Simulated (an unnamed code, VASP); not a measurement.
**La2Bi2Se4OF (LaO0.5F0.5BiSe2, tetragonal ZrCuSiAs-type layered structure): VASP beside the unnamed code**

Aim: how closely do two programs agree when they are given the same cell, functional and k mesh? The cell is invented: As first built, before any earlier steps moved the atoms or strained the cell (in the runner's words): 2x2x1 conventional cells of the LaBiSe2O type (40 atoms: 4 O, 4 F, 16 Se, 8 La, 8 Bi); O/F share their sites, the best of 600 random draws by like-pair counts in two shells; start lattice of LaBiSe2O; atoms moved at random by 0.02 A. It may not be a known or stable phase. Of the first pair: The structure shown is the start of the unnamed-code relaxation below; VASP solves that cell, so the two are compared at the walk's first step.

Main program and level: unnamed code; plane waves, with VASP 6.6.1 beside it; LDA.

### 1. The structure

The cell holds 40 atoms: 4 O, 4 F, 16 Se, 8 La and 8 Bi. Cell: a = 8.308 Å, b = 8.308 Å, c = 14.844 Å, α = 90.0°, β = 90.0°, γ = 90.0°. It derives from LaBiSe2O (LaBiSe2O type, space group 129), repeated 2×2×1. As first built, before any earlier steps moved the atoms or strained the cell (in the runner's words): 2x2x1 conventional cells of the LaBiSe2O type (40 atoms: 4 O, 4 F, 16 Se, 8 La, 8 Bi); O/F share their sites, the best of 600 random draws by like-pair counts in two shells; start lattice of LaBiSe2O; atoms moved at random by 0.02 A.

### 2. The unnamed code: relaxation, LDA

The unnamed code runs on its default PAW (the set named soft_2) files.

The two programs are compared at the cell with which this relaxation starts, whose forces are those of its first step.

input.yaml reads:

```yaml
crystal:
  lattice:
    - [8.30809, 0.0, 0.0]
    - [0.0, 8.30809, 0.0]
    - [0.0, 0.0, 14.84367]
  atoms:
    - { symbol: O, position: [0.00161, 0.0006, 0.99897] }
    - { symbol: O, position: [0.25293, 0.7515, 0.99886] }
    - { symbol: O, position: [0.49692, 0.99849, 0.00146] }
    - { symbol: O, position: [0.75301, 0.75389, 0.99896] }
    - { symbol: F, position: [0.24913, 0.25333, 0.0003] }
    - { symbol: F, position: [0.00184, 0.49682, 0.9995] }
    - { symbol: F, position: [0.74996, 0.24915, 0.99944] }
    - { symbol: F, position: [0.49607, 0.50393, 0.0002] }
    - { symbol: Se, position: [0.9965, 0.2526, 0.18854] }
    - { symbol: Se, position: [0.25174, 0.99956, 0.81052] }
    - { symbol: Se, position: [0.9982, 0.25086, 0.60774] }
    - { symbol: Se, position: [0.25121, 0.00159, 0.39496] }
    - { symbol: Se, position: [0.00074, 0.75247, 0.18996] }
    - { symbol: Se, position: [0.25076, 0.49988, 0.81101] }
    - { symbol: Se, position: [0.99717, 0.74633, 0.6085] }
    - { symbol: Se, position: [0.25005, 0.49876, 0.39549] }
    - { symbol: Se, position: [0.50243, 0.25024, 0.18985] }
    - { symbol: Se, position: [0.74964, 0.00097, 0.81408] }
    - { symbol: Se, position: [0.50266, 0.24946, 0.60769] }
    - { symbol: Se, position: [0.75297, 0.99985, 0.39283] }
    - { symbol: Se, position: [0.50466, 0.74944, 0.18675] }
    - { symbol: Se, position: [0.75051, 0.50569, 0.81252] }
    - { symbol: Se, position: [0.50251, 0.745, 0.60607] }
    - { symbol: Se, position: [0.75316, 0.4993, 0.39525] }
    - { symbol: La, position: [0.00143, 0.25125, 0.92077] }
    - { symbol: La, position: [0.24909, 0.99918, 0.08198] }
    - { symbol: La, position: [0.00085, 0.74623, 0.92017] }
    - { symbol: La, position: [0.25087, 0.49992, 0.08268] }
    - { symbol: La, position: [0.49937, 0.25323, 0.91861] }
    - { symbol: La, position: [0.75207, 0.9982, 0.08147] }
    - { symbol: La, position: [0.50122, 0.74805, 0.91763] }
    - { symbol: La, position: [0.75019, 0.50299, 0.08287] }
    - { symbol: Bi, position: [0.00249, 0.25104, 0.36873] }
    - { symbol: Bi, position: [0.25402, 0.00071, 0.63342] }
    - { symbol: Bi, position: [0.00171, 0.74548, 0.36738] }
    - { symbol: Bi, position: [0.2513, 0.50211, 0.63239] }
    - { symbol: Bi, position: [0.50264, 0.24875, 0.36726] }
    - { symbol: Bi, position: [0.75433, 0.99703, 0.63271] }
    - { symbol: Bi, position: [0.49991, 0.75005, 0.36677] }
    - { symbol: Bi, position: [0.75182, 0.49768, 0.63102] }
kpoints:
  mp_grid: { grid: [3, 3, 2], shift: [0.0, 0.0, 0.5] }
hamiltonian:
  xc: lda
scf:
  occupations: { method: methfessel_paxton, width: 0.15 }
output:
  forces: true
  stress: true
relax:
  f_tol: 0.02
  max_steps: 45
  cell: { stress_tol: 0.1 }
```

Started as:

```
$ dft run input.yaml --threads 4 --pin off --max-ram 15360MiB --backend cpu --events-out ev --progress --plain --runs-dir out
```

Numbers of over 12 decimals in the logs are rounded to 6 here.

Log:

```text
The last accepted step is kept in <dir> (removed where the run ends without a failure and the disk answers)
Engine: dft, aarch64-unknown-linux-gnu
Pseudopotentials: kind: paw
Pseudopotential: O, paw, valence charge 6, recommended cutoff 420 eV (normal), O.paw
Pseudopotential: F, paw, valence charge 7, recommended cutoff 420 eV (normal), F.paw
Pseudopotential: Se, paw, valence charge 16, recommended cutoff 420 eV (normal), Se.paw
Pseudopotential: La, paw, valence charge 11, recommended cutoff 420 eV (normal), La.paw
Pseudopotential: Bi, paw, valence charge 15, recommended cutoff 420 eV (normal), Bi.paw
Functional definition: SPW92
  exchange = slater_x
  correlation = pw_c
Crystal: 40 atoms, lattice volume = 1024.575 Å³
Basis set: ecut = 420 eV, 20001 PW (Γ)
Bands: 310, of which v1, the nominal top of the filled ones, is band 258 counted from 1 (257 counted from 0)
Symmetry: 1 space group operations
Space group: P1 (ITA 1), of the structure as read, at distance tolerance 1.0e-4 Å
k-points: 9 of 18 (time reversal used)
Non-local potential: O, projectors of the file, l = 0: 2, l = 1: 2, l = 2: 1
Non-local potential: F, projectors of the file, l = 0: 2, l = 1: 2, l = 2: 1
Non-local potential: Se, projectors of the file, l = 0: 2, l = 1: 2, l = 2: 3, l = 3: 1
Non-local potential: La, projectors of the file, l = 0: 3, l = 1: 2, l = 2: 2, l = 3: 3
Non-local potential: Bi, projectors of the file, l = 0: 2, l = 1: 2, l = 2: 2, l = 3: 2
PAW form: soft (Blöchl's): semilocal exchange-correlation on the pseudo side does not see the compensation charge
PAW frozen core: O, regenerated for the run's functional, and the local potential with it (the file was generated under x = pbe(κ = 0.804, μ = 0.219515), c = pbe(β = 0.066725))
PAW frozen core: F, regenerated for the run's functional, and the local potential with it (the file was generated under x = pbe(κ = 0.804, μ = 0.219515), c = pbe(β = 0.066725))
PAW frozen core: Se, regenerated for the run's functional, and the local potential with it (the file was generated under x = pbe(κ = 0.804, μ = 0.219515), c = pbe(β = 0.066725))
PAW frozen core: La, regenerated for the run's functional, and the local potential with it (the file was generated under x = pbe(κ = 0.804, μ = 0.219515), c = pbe(β = 0.066725))
PAW frozen core: Bi, regenerated for the run's functional, and the local potential with it (the file was generated under x = pbe(κ = 0.804, μ = 0.219515), c = pbe(β = 0.066725))
PAW one-centre angular grid: O, 110 points (default); XC on 64 Gauss nodes
PAW one-centre angular grid: F, 110 points (default); XC on 64 Gauss nodes
PAW one-centre angular grid: Se, 590 points (default); XC on 64 Gauss nodes
PAW one-centre angular grid: La, 590 points (default); XC on 64 Gauss nodes
PAW one-centre angular grid: Bi, 590 points (default); XC on 64 Gauss nodes
Initial density: superposition of atomic densities (neutral atoms: chi_scale 0, normalization atom), corrected by the library's trained network
Initial wavefunctions: pseudopotential atomic-orbital guess
Functional: x = slater, c = lda
SCF iter   1: F=—  HF=-236870.853618 eV  |F-HF|=—  |Δ(HF+E_count)|=         —  Δρ=1.12e-2  dr2=4.37e0  ethr=1.77e-3  ⟨swp⟩=4.8  Hψ=9447  notcnv=0
preconditioner: auto → LDOS  [insulator: Δε(μ)=0.135 eV  Ē_g=9.372 eV  σ=0.150 eV  W_gap=0.55  n_scr=270 (ndim 8)  ℏωp=18.1 eV  f_vac=0.038  D(μ)=7.80/eV (n_scr^D=36)  ε∞_Penn≈4.7  β→1.0]
SCF iter   2: F=—  HF=-236872.433028 eV  |F-HF|=—  |Δ(HF+E_count)|=    1.58e0  S|Δr|=    0.00e0  Δρ=3.07e-2  dr2=3.40e1  ethr=8.46e-4  ⟨swp⟩=3.0  Hψ=5529  notcnv=0  defer=169  recentre
SCF iter   3: F=—  HF=-236870.393023 eV  |F-HF|=—  |Δ(HF+E_count)|=    2.04e0  S|Δr|=    0.00e0  Δρ=4.36e-3  dr2=1.06e0  ethr=8.46e-4  ⟨swp⟩=3.0  Hψ=5281  notcnv=0  defer=115
SCF iter   4: F=—  HF=-236870.307526 eV  |F-HF|=—  |Δ(HF+E_count)|=   8.55e-2  S|Δr|=    0.00e0  Δρ=2.63e-3  dr2=9.72e-2  ethr=2.05e-4  ⟨swp⟩=2.1  Hψ=3496  notcnv=0  defer=96
SCF iter   5: F=—  HF=-236870.292162 eV  |F-HF|=—  |Δ(HF+E_count)|=   1.54e-2  S|Δr|=    0.00e0  Δρ=7.73e-4  dr2=2.67e-2  ethr=1.88e-5  ⟨swp⟩=2.0  Hψ=4349  notcnv=0  defer=96
SCF iter   6: F=—  HF=-236870.291019 eV  |F-HF|=—  |Δ(HF+E_count)|=   1.14e-3  S|Δr|=    0.00e0  Δρ=3.64e-4  dr2=2.38e-3  ethr=5.17e-6  ⟨swp⟩=2.0  Hψ=3254  notcnv=0  defer=96
SCF iter   7: F=—  HF=-236870.290849 eV  |F-HF|=—  |Δ(HF+E_count)|=   1.70e-4  S|Δr|=    0.00e0  Δρ=1.99e-4  dr2=6.16e-4  ethr=4.62e-7  ⟨swp⟩=2.0  Hψ=3416  notcnv=0  defer=96
SCF iter   8: F=—  HF=-236870.290796 eV  |F-HF|=—  |Δ(HF+E_count)|=   5.22e-5  S|Δr|=    0.00e0  Δρ=1.54e-4  dr2=5.09e-4  ethr=1.19e-7  ⟨swp⟩=2.0  Hψ=4375  notcnv=0  defer=96
[...]
SCF iter   5: F=—  HF=-236876.504248 eV  |F-HF|=—  |Δ(HF+E_count)|=  5.24e-10  S|Δr|=    0.00e0  Δρ=2.23e-7  dr2=3.20e-9  ethr=1.12e-12  ⟨swp⟩=2.0  Hψ=3821  notcnv=0
SCF iter   6: F=-236876.504248 eV  HF=-236876.504248 eV  |F-HF|=4.95e-10  |Δ(HF+E_count)|=  4.66e-10  S|Δr|=    0.00e0  Δρ=8.90e-8  dr2=4.13e-10  ethr=1.00e-12  ⟨swp⟩=3.0  Hψ=9545  notcnv=0
SCF 28 converged in 6 iterations: F = -236876.504248 eV  dr2 = 4.13e-10
[...]
Harris-Foulkes:  -236876.504248 eV  (|F-HF|=4.95e-10)
Internal energy: -236876.513329 eV  (E = F + TS)
E sigma→0 (E₀):  -236876.506518 eV
Entropy (-TS):   0.009082 eV (0.227 meV/atom)
Fermi energy:    11.241128 eV
Step filling:    the computed levels leave a gap of 0.0576 eV = 0.4 smearing widths at the electron count; against every level under it full and every level over it empty, smearing changes F+E_penalty+E_count by +0.979 meV and its σ→0 estimate by -1.291 meV
--- Per-component energies (eV) ---
  E_band       = -6700.680254
  E_kinetic    = 7408.056454
  E_local      = -56253.537276  (includes V_loc(G=0)·N_el)
  E_nonlocal   = -3603.356536
  E_hartree    = 25159.729314
  E_xc         = -4597.724593
  E_vxc        = -4723.559714  (∫ρ·V_xc dr)
  E_paw        = -155343.484375  (= ΣΔE_a)
  E_vpaw       = 152.253614  (= ΣTr[D̂ρ^β])
  E_aug_tail   = 0.004374  (compensation charges beyond the density's cutoff)
  E_ewald      = -49685.061833
  E_core_change = 38.861141  (= ΣΔE_core)
  E_smearing   = 0.009082  (= −TS)
  E_closure    = 0.000000  (closes the sum)
  Σ components = -236876.504248   (vs F -236876.504248, Δ=0.00e0)
--- Forces (eV/Å), atoms counted from 1 ---
  atom   1  O     -0.00032397     0.00097237    -0.00080104
  atom   2  O     -0.00009103    -0.00134912     0.00172187
  atom   3  O      0.00029984     0.00156033    -0.00059044
  atom   4  O      0.00013414    -0.00073601    -0.00092364
  atom   5  F      0.00040014    -0.00324981    -0.00003610
  atom   6  F     -0.00036396     0.00251686    -0.00117891
  atom   7  F     -0.00039281    -0.00243675     0.00130636
  atom   8  F      0.00016777     0.00232827    -0.00097723
  atom   9  Se    -0.00062485    -0.00041058     0.00646196
  atom  10  Se     0.00038123     0.00049107    -0.00756990
  atom  11  Se    -0.00081193    -0.00079127    -0.00253519
  atom  12  Se     0.00323830    -0.00048165     0.00511110
  atom  13  Se     0.00031055    -0.00004837     0.00698352
  atom  14  Se     0.00001294    -0.00004840    -0.00462075
  atom  15  Se    -0.00110832     0.00248625    -0.00376276
  atom  16  Se    -0.00055213    -0.00068002     0.00224390
  atom  17  Se     0.00018113     0.00055029     0.00569437
  atom  18  Se    -0.00025480     0.00010479    -0.00672349
  atom  19  Se    -0.00140029     0.00332678    -0.00200464
  atom  20  Se    -0.00128975    -0.00033566     0.00414963
  atom  21  Se    -0.00046517    -0.00115090     0.00745393
  atom  22  Se     0.00049576     0.00021269    -0.00588855
  atom  23  Se    -0.00091948    -0.00208029    -0.00394161
  atom  24  Se     0.00265432    -0.00126964     0.00274355
[...]
atom  33  Bi     0.00153381     0.00438174    -0.00649872
  atom  34  Bi    -0.00062103     0.00089137     0.00585423
  atom  35  Bi    -0.00235792    -0.00297071    -0.00641358
  atom  36  Bi     0.00108942    -0.00225482     0.00452408
  atom  37  Bi    -0.00228369    -0.00092354    -0.00595976
  atom  38  Bi     0.00140202    -0.00031572     0.00542395
  atom  39  Bi     0.00164019     0.00235971    -0.00667355
  atom  40  Bi    -0.00034478    -0.00122358     0.00556436
  max |Σ_I F_I| component: 9.41e-6 eV/Å
--- Stress (GPa, compression-positive) ---
        0.020693       0.000109      -0.002357
        0.000109       0.013013       0.004283
       -0.002357       0.004283      -0.024055
  P = ⅓ Tr σ = 0.0032 GPa (0.032 kbar)
--- Relaxed structure (26 steps of the walk, 24 accepted, 2 SCFs on fresh bases) ---
  F+E_penalty+E_count = -236876.50424781 eV   max|allowed force component| = 7.570e-3 eV/Å   (the final SCF, on the basis selected at the relaxed cell)
  cell:  # Å, volume = 919.8724 Å³
    - [8.279742, 2.5154560872586676e-5, 0.00213267]
    - [2.5154560872586676e-5, 8.225400, 0.015541]
    - [0.00381034, 0.027767, 13.506894]
  atoms:
    - { symbol: O, position: [0.00101063, 0.00819505, 0.996016] }
    - { symbol: O, position: [0.251100, 0.741837, 1.004623] }
    - { symbol: O, position: [0.500976, 1.008297, -0.0037648] }
    - { symbol: O, position: [0.750876, 0.741836, 1.004661] }
    - { symbol: F, position: [0.251077, 0.259455, -0.00164537] }
    - { symbol: F, position: [0.00100173, 0.490692, 1.002531] }
    - { symbol: F, position: [0.750917, 0.259423, 0.998326] }
    - { symbol: F, position: [0.500971, 0.490618, 0.00233356] }
    - { symbol: Se, position: [1.000826, 0.253116, 0.180766] }
    - { symbol: Se, position: [0.251491, 0.998016, 0.814837] }
    - { symbol: Se, position: [1.001209, 0.243013, 0.614499] }
    - { symbol: Se, position: [0.256796, 0.00115929, 0.386794] }
    - { symbol: Se, position: [0.000833778, 0.752542, 0.185746] }
    - { symbol: Se, position: [0.250621, 0.496514, 0.819812] }
    - { symbol: Se, position: [1.001411, 0.755052, 0.613586] }
    - { symbol: Se, position: [0.244651, 0.500977, 0.385865] }
    - { symbol: Se, position: [0.500852, 0.253990, 0.181142] }
    - { symbol: Se, position: [0.750823, -0.00200574, 0.814853] }
    - { symbol: Se, position: [0.501403, 0.254883, 0.615228] }
    - { symbol: Se, position: [0.744557, 1.000863, 0.386819] }
    - { symbol: Se, position: [0.500815, 0.751626, 0.186078] }
    - { symbol: Se, position: [0.751660, 0.496537, 0.819825] }
    - { symbol: Se, position: [0.501214, 0.743069, 0.614300] }
    - { symbol: Se, position: [0.756715, 0.501274, 0.385898] }
    - { symbol: La, position: [0.00109056, 0.237067, 0.892878] }
    - { symbol: La, position: [0.251051, 0.993550, 0.090152] }
    - { symbol: La, position: [0.00111529, 0.756594, 0.910640] }
    - { symbol: La, position: [0.250730, 0.512743, 0.107916] }
    - { symbol: La, position: [0.501102, 0.237548, 0.892835] }
    - { symbol: La, position: [0.750738, 0.993531, 0.090144] }
    - { symbol: La, position: [0.501059, 0.756494, 0.910613] }
    - { symbol: La, position: [0.751034, 0.512792, 0.107908] }
    - { symbol: Bi, position: [0.000691445, 0.249469, 0.383488] }
    - { symbol: Bi, position: [0.252941, -4.9277375126153145e-5, 0.609532] }
    - { symbol: Bi, position: [0.000899919, 0.752319, 0.391020] }
    - { symbol: Bi, position: [0.249496, 0.498503, 0.617113] }
    - { symbol: Bi, position: [0.500902, 0.253625, 0.383885] }
    - { symbol: Bi, position: [0.749454, 0.999893, 0.609563] }
    - { symbol: Bi, position: [0.500685, 0.747992, 0.391395] }
    - { symbol: Bi, position: [0.752892, 0.498561, 0.617100] }
[key lines of the parts left out:]
SCF converged after 6 iterations
Free energy (F): -236876.504248 eV
```

Wall time 1.6 h (4 threads of Arm Neoverse V1, shared host); peak memory 6.3 GiB.

[end of part 1 of 2]

[Lines on the potential files, build, host, timing and source positions are cut from VASP's logs without a mark.]

[Logs are printed without paths, hosts, clocks, repeated set-up lines and the standing remarks that a program may print on its own settings, such as how far it seeks lower states.]

[Hosts, paths, dates, database ids (printed as entryN), source tags and the programs' standing remarks are cut or masked in the printed files.]

[VASP runs that did not converge can be left out without a line of their own.]
